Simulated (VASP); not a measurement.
# SrSi (Pm-3m) in VASP: a series of runs

SrSi is run at these levels: PBE+D3(BJ), PBE; tasks: single point.

Everything below comes from runs of VASP 6.6.1. Logs are shortened: lines on timing, memory, paths and dates and some standing lists are left out, and cuts for length are marked.

**1. The cell of the first run**

Symmetry: Pm-3m, No. 221, cubic system. Conventional cell: a = 3.809 Å, b = 3.809 Å, c = 3.809 Å, α = 90.00°, β = 90.00°, γ = 90.00°. Within 4.3 Å of Sr (site symmetry m-3m) lie 8 Si at 3.30 Å and 6 Sr at 3.81 Å. Within 4.3 Å of Si (site symmetry m-3m) lie 8 Sr at 3.30 Å and 6 Si at 3.81 Å.

**2. Single point, PBE+D3(BJ)**

The input, INCAR:

```
SYSTEM = SrSi
ALGO = Normal
EDIFF = 1E-6
ENCUT = 500
GGA = PE
GGA_COMPAT = .FALSE.
ISIF = 2
ISMEAR = 0
IVDW = 12
LASPH = .TRUE.
LCHARG = .FALSE.
LREAL = .FALSE.
LWAVE = .FALSE.
NBANDS = 14
NELM = 120
PREC = Accurate
SIGMA = 0.05
```

The input, KPOINTS:

```
k-points
0
G
  10 10 10
  0 0 0
```

The input, POSCAR:

```
SrSi
1.0
    3.8090239966      0.0000000000      0.0000000000
    0.0000000000      3.8090239966      0.0000000000
    0.0000000000      0.0000000000      3.8090239966
Sr Si
1 1
Direct
    0.0000000000      0.0000000000      0.0000000000
    0.5000000000      0.5000000000      0.5000000000
```

Potentials or basis: VASP PAW PBE potentials, release 64 (Sr_sv, Si).

Run with:

```
$ cat potpaw_PBE.64/Sr_sv/POTCAR potpaw_PBE.64/Si/POTCAR > POTCAR
$ mpirun -np 1 vasp_std > vasp.out
```

OUTCAR:

```text
SYSTEM = SrSi
   EDIFF = 1E-6
   ENCUT = 500
   GGA = PE
   ISIF = 2
   ISMEAR = 0
   IVDW = 12
   LASPH = .TRUE.
   LREAL = .FALSE.
   NELM = 120
   PREC = Accurate
 IVDW          = 12

 ion  position               nearest neighbor table
   1  0.000  0.000  0.000-   2 3.30   2 3.30   2 3.30   2 3.30   2 3.30   2 3.30   2 3.30   2 3.30

   2  0.500  0.500  0.500-   1 3.30   1 3.30   1 3.30   1 3.30   1 3.30   1 3.30   1 3.30   1 3.30

  LATTYP: Found a simple cubic cell.
 ALAT       =     3.8090239966

  Lattice vectors:

 A1 = (   3.8090239966,   0.0000000000,   0.0000000000)
 A2 = (   0.0000000000,   3.8090239966,   0.0000000000)
 A3 = (   0.0000000000,   0.0000000000,   3.8090239966)

Analysis of symmetry for initial positions (statically):
=====================================================================
 Subroutine PRICEL returns:
 Original cell was already a primitive cell.

 Routine SETGRP: Setting up the symmetry group for a
 simple cubic supercell.

 Subroutine GETGRP returns: Found 48 space group operations
 (whereof 48 operations were pure point group operations)
 out of a pool of 48 trial point group operations.

The static configuration has the point symmetry O_h .

Analysis of symmetry for dynamics (positions and initial velocities):
=====================================================================
 Subroutine PRICEL returns:
 Original cell was already a primitive cell.

 Routine SETGRP: Setting up the symmetry group for a
 simple cubic supercell.

 Subroutine GETGRP returns: Found 48 space group operations
 (whereof 48 operations were pure point group operations)
 out of a pool of 48 trial point group operations.

The dynamic configuration has the point symmetry O_h .

 Subroutine INISYM returns: Found 48 space group operations
 (whereof 48 operations are pure point group operations),
 and found     1 'primitive' translations

----------------------------------------------------------------------------------------

                                     Primitive cell

  volume of cell :      55.2638

  direct lattice vectors                    reciprocal lattice vectors
     3.809023997  0.000000000  0.000000000     0.262534445  0.000000000  0.000000000
     0.000000000  3.809023997  0.000000000     0.000000000  0.262534445  0.000000000
     0.000000000  0.000000000  3.809023997     0.000000000  0.000000000  0.262534445

  length of vectors
     3.809023997  3.809023997  3.809023997     0.262534445  0.262534445  0.262534445

  position of ions in fractional coordinates (direct lattice)
     0.000000000  0.000000000  0.000000000
     0.500000000  0.500000000  0.500000000

  ion indices of the primitive-cell ions
   primitive index   ion index
                 1           1
                 2           2

----------------------------------------------------------------------------------------

 KPOINTS: k-points

Automatic generation of k-mesh.
 Grid dimensions read from file:
 generate k-points for:   10   10   10

 Generating k-lattice:

  Cartesian coordinates                     Fractional coordinates (reciprocal lattice)
     0.026253444  0.000000000  0.000000000     0.100000000  0.000000000  0.000000000
     0.000000000  0.026253444  0.000000000     0.000000000  0.100000000  0.000000000
     0.000000000  0.000000000  0.026253444     0.000000000  0.000000000  0.100000000

  Length of vectors
     0.026253444  0.026253444  0.026253444

  Shift w.r.t. Gamma in fractional coordinates (k-lattice)
     0.000000000  0.000000000  0.000000000

 Subroutine IBZKPT returns following result:
 ===========================================

 Found     56 irreducible k-points:

 Following reciprocal coordinates:
            Coordinates               Weight
  0.000000  0.000000  0.000000      1.000000
  0.100000  0.000000  0.000000      6.000000
  0.200000  0.000000  0.000000      6.000000
  0.300000  0.000000  0.000000      6.000000
  0.400000  0.000000  0.000000      6.000000
  0.500000  0.000000  0.000000      3.000000
[... 16 lines left out ...]
  0.200000  0.100000  0.100000     24.000000
  0.300000  0.100000  0.100000     24.000000
 [... further k-points ...]
   k-points           NKPTS =     56   k-points in BZ     NKDIM =     56   number of bands    NBANDS=     14
   number of dos      NEDOS =    301   number of ions     NIONS =      2
   total plane-waves  NPLWV =  21952
   dimension x,y,z NGX =    28 NGY =   28 NGZ =   28
   dimension x,y,z NGXF=    56 NGYF=   56 NGZF=   56
   ions per type =               1   1
   NGX,Y,Z   is equivalent  to a cutoff of  12.22, 12.22, 12.22 a.u.
   NGXF,Y,Z  is equivalent  to a cutoff of  24.44, 24.44, 24.44 a.u.
 SYSTEM =  SrSi
   PREC   = accura    normal or accurate (medium, high low for compatibility)
   ISTART =      0    job   : 0-new  1-cont  2-samecut
   ICHARG =      2    charge: 1-file 2-atom 10-const
   ISPIN  =      1    spin polarized calculation?
   LNONCOLLINEAR =      F non collinear calculations
   LSORBIT =      F    spin-orbit coupling
   LASPH  =      T    aspherical Exc in radial PAW
   ENCUT  =  500.0 eV  36.75 Ry    6.06 a.u.   6.94  6.94  6.94*2*pi/ulx,y,z
   NELM   =    120;   NELMIN=  2; NELMDL= -5     # of ELM steps
   EDIFF  = 0.1E-05   stopping-criterion for ELM
   LREAL  =      F    real-space projection
   EDIFFG = 0.1E-04   stopping-criterion for IOM
   NSW    =      0    number of steps for IOM
   IBRION =     -1    ionic relax: 0-MD 1-quasi-New 2-CG
   NFREE  =      0    steps in history (QN), initial steepest desc. (CG)
   ISIF   =      2    stress and relaxation
   ISYM   =      2    0-nonsym 1-usesym 2-fastsym
   POTIM  = 0.5000    time-step for ionic-motion
   TEBEG  =    0.0;   TEEND  =   0.0 temperature during run
   PSTRESS=    0.0 pullay stress
   NELECT =      14.0000    total number of electrons
   NUPDOWN=      -1.0000    fix difference up-down
   EMIN   =  10.00;   EMAX   =-10.00  energy-range for DOS
   EFERMI =   0.00;   METHOD = LEGACY
   ISMEAR =     0;   SIGMA  =   0.05  broadening in eV -4-tet -1-fermi 0-gaus
   EFERMI_NEDOS =   21; number of points for ismear=-14 and -15
   IALGO  =     38    algorithm
   IMIX   =      4    mixing-type and parameters
     AMIX     =   0.40;   BMIX     =  1.00
     AMIX_MAG =   1.60;   BMIX_MAG =  1.00
  volume/ion in A,a.u.               =      27.63       186.47
  Fermi-wavevector in a.u.,A,eV,Ry     =   1.035867  1.957504 14.599316  1.073019
  Thomas-Fermi vector in A             =   2.170230
   LORBIT       =      0    0 simple, 1 ext, 2 COOP (PROOUT), +10 PAW based schemes
   GGA     = PE    functional components
   LHFCALC =     F    Hartree Fock is set to
   AEXX    =    0.0000 exact exchange contribution
   IVDW    =    12    specifies the selected vdW correction
   LEPSILON=     F    determine dielectric tensor
   LRPA    =     F    only Hartree local field effects (RPA)
 non-spin polarized calculation
 Gauss-broadening in eV      SIGMA  =   0.05
  energy-cutoff  :      500.00
  volume of cell :       55.26
 maximum number of plane-waves:      1419
 NGX is ok and might be reduce to    28
   NGX = 13   NGY = 13   NGZ = 13

 number of electron      14.0000000 magnetization

 Free energy of the ion-electron system (eV)
  ---------------------------------------------------
  ext. energy  EPLUGINS =         0.00000000
  ---------------------------------------------------
  free energy    TOTEN  =        -7.27320334 eV

  energy without entropy =       -7.26886691  energy(sigma->0) =       -7.27103513

 E-fermi :   3.9781     XC(G=0):  -9.1951

 val. band max:        3.9518193174   @ k =   0.1000   0.0000   0.0000
 cond. band min:       3.9781194052   @ k =   0.4000   0.3000   0.2000
 fundamental gap:      0.0263000878
 Fermi energy:         3.9780614756

 k-point     1 :       0.0000    0.0000    0.0000
  band No.  band energies     occupation
      1     -31.3865      2.00000
      2     -13.3013      2.00000
      3     -13.3013      2.00000
      4     -13.3013      2.00000
      5      -4.4165      2.00000
      6       4.7663      0.00000
      7       4.7663      0.00000
      8       5.2567      0.00000
      9       5.2567      0.00000
     10       5.2567      0.00000
     11       8.5366      0.00000
     12       9.4223      0.00000
     13       9.4223      0.00000
     14       9.4223      0.00000

 k-point     2 :       0.1000    0.0000    0.0000
  band No.  band energies     occupation
      1     -31.3843      2.00000
      2     -13.3404      2.00000
      3     -13.2977      2.00000
      4     -13.2977      2.00000
      5      -4.3110      2.00000
      6       3.9518      1.54206
      7       4.8476      0.00000
      8       5.1820      0.00000
      9       5.1820      0.00000
     10       5.8082      0.00000
     11       9.0159      0.00000
     12       9.4736      0.00000
     13       9.4981      0.00000
     14       9.4981      0.00000

 k-point     3 :       0.2000    0.0000    0.0000
  band No.  band energies     occupation
      1     -31.3785      2.00000
      2     -13.4404      2.00000
      3     -13.2884      2.00000
      4     -13.2884      2.00000
      5      -4.0132      2.00000
      6       2.7681      2.00000
      7       4.9926      0.00000
      8       4.9926      0.00000
      9       5.0836      0.00000
     10       6.6158      0.00000
     11       9.6160      0.00000
     12       9.7369      0.00000
     13       9.7369      0.00000
     14       9.9449      0.00000

 k-point     4 :       0.3000    0.0000    0.0000
  band No.  band energies     occupation
      1     -31.3713      2.00000
      2     -13.5601      2.00000
      3     -13.2768      2.00000
      4     -13.2768      2.00000
      5      -3.5804      2.00000
      6       1.6333      2.00000
      7       4.7699      0.00000
      8       4.7699      0.00000
      9       5.4426      0.00000
     10       7.7007      0.00000
     11       9.8118      0.00000
     12      10.1569      0.00000
     13      10.1569      0.00000
     14      10.3049      0.00000

 k-point     5 :       0.4000    0.0000    0.0000
  band No.  band energies     occupation
      1     -31.3655      2.00000
      2     -13.6539      2.00000
      3     -13.2674      2.00000
      4     -13.2674      2.00000
      5      -3.1333      2.00000
      6       0.7497      2.00000
      7       4.5983      0.00000
      8       4.5983      0.00000
      9       5.8321      0.00000
     10       9.0139      0.00000
     11       9.4075      0.00000
[... 276 lines left out ...]
 k-point    22 :       0.1000    0.1000    0.1000
  band No.  band energies     occupation
      1     -31.3799      2.00000
      2     -13.3418      2.00000
      3     -13.3276      2.00000
      4     -13.3276      2.00000
      5      -4.1138      2.00000
      6       3.9974      0.58365
      7       3.9974      0.58365
      8       4.2054      0.00000
      9       6.2244      0.00000
     10       6.2244      0.00000
     11       9.1919      0.00000
     12       9.2638      0.00000
     13       9.2638      0.00000
     14      10.7355      0.00000

 k-point    23 :       0.2000    0.1000    0.1000
  band No.  band energies     occupation
      1     -31.3742      2.00000
      2     -13.4313      2.00000
      3     -13.3251      2.00000
      4     -13.3178      2.00000
      5      -3.8427      2.00000
      6       2.8819      2.00000
      7       4.0322      0.12556
      8       4.2990      0.00000
      9       6.0991      0.00000
     10       7.0881      0.00000
     11       8.7367      0.00000
     12       9.5645      0.00000
     13       9.7563      0.00000
     14      11.4420      0.00000

 k-point    24 :       0.3000    0.1000    0.1000
  band No.  band energies     occupation
      1     -31.3671      2.00000
      2     -13.5479      2.00000
      3     -13.3121      2.00000
      4     -13.3055      2.00000
      5      -3.4537      2.00000
      6       1.7919      2.00000
      7       4.0395      0.08248
      8       4.4652      0.00000
      9       6.0491      0.00000
     10       8.0697      0.00000
     11       8.5235      0.00000
     12       9.9906      0.00000
     13      10.1603      0.00000
     14      11.1418      0.00000

 [... further k-points ...]

------------------------ aborting loop because EDIFF is reached ----------------------------------------

 Edisp (eV)   -0.60492

 E8    (eV) :    -0.2965

  FORCE on cell =-STRESS in cart. coord.  units (eV):
  Direction    XX          YY          ZZ          XY          YZ          ZX
  --------------------------------------------------------------------------------------
  -------------------------------------------------------------------------------------
  Total      -0.57300    -0.57300    -0.57300    -0.00000    -0.00000     0.00000
  in kB     -16.61215   -16.61215   -16.61215    -0.00000    -0.00000     0.00000
  external pressure =      -16.61 kB  Pullay stress =        0.00 kB

 VOLUME and BASIS-vectors are now :
 -----------------------------------------------------------------------------
  energy-cutoff  :      500.00
  volume of cell :       55.26
      direct lattice vectors                 reciprocal lattice vectors
     3.809023997  0.000000000  0.000000000     0.262534445  0.000000000  0.000000000
     0.000000000  3.809023997  0.000000000     0.000000000  0.262534445  0.000000000
     0.000000000  0.000000000  3.809023997     0.000000000  0.000000000  0.262534445

 POSITION                                       TOTAL-FORCE (eV/Angst)
 -----------------------------------------------------------------------------------
      0.00000      0.00000      0.00000         0.000000      0.000000      0.000000
      1.90451      1.90451      1.90451         0.000000      0.000000      0.000000
 -----------------------------------------------------------------------------------
    total drift:                               -0.000000      0.000000     -0.000000

  FREE ENERGIE OF THE ION-ELECTRON SYSTEM (eV)
  ---------------------------------------------------
  free  energy   TOTEN  =        -7.8781242350 eV

  energy  without entropy=       -7.8737878037  energy(sigma->0) =       -7.87595602
```

Wall time 35 s (1 thread of Intel Xeon 8481C, shared host); peak memory 0.19 GiB.

Results:

```
Free energy                : -7.8781 eV
Pressure                   : -1.7 GPa
Band gap on the k mesh     : zero (bands 7 and 8 overlap by 3.48 eV)
Dispersion energy per atom : -0.302 eV
```

Levels at points of the mesh, in eV from the Fermi level:
```tsv
k point	band 4	band 5	band 6	band 7	band 8	band 9	band 10	band 11
(0.00, 0.00, 0.00)	-17.28	-8.39	0.79	0.79	1.28	1.28	1.28	4.56
(0.50, 0.00, 0.00)	-17.24	-6.90	-3.59	0.56	0.56	2.05	5.06	6.09
(0.50, 0.50, 0.00)	-17.21	-6.72	-1.65	-1.65	0.67	2.23	3.43	3.43
(0.50, 0.50, 0.50)	-17.53	-5.47	-2.46	-2.46	-2.46	4.20	4.20	4.20
```

(Part 1 of 2 ends here.)

The gap in the log of VASP goes by the Fermi energy; the results here count the filled bands.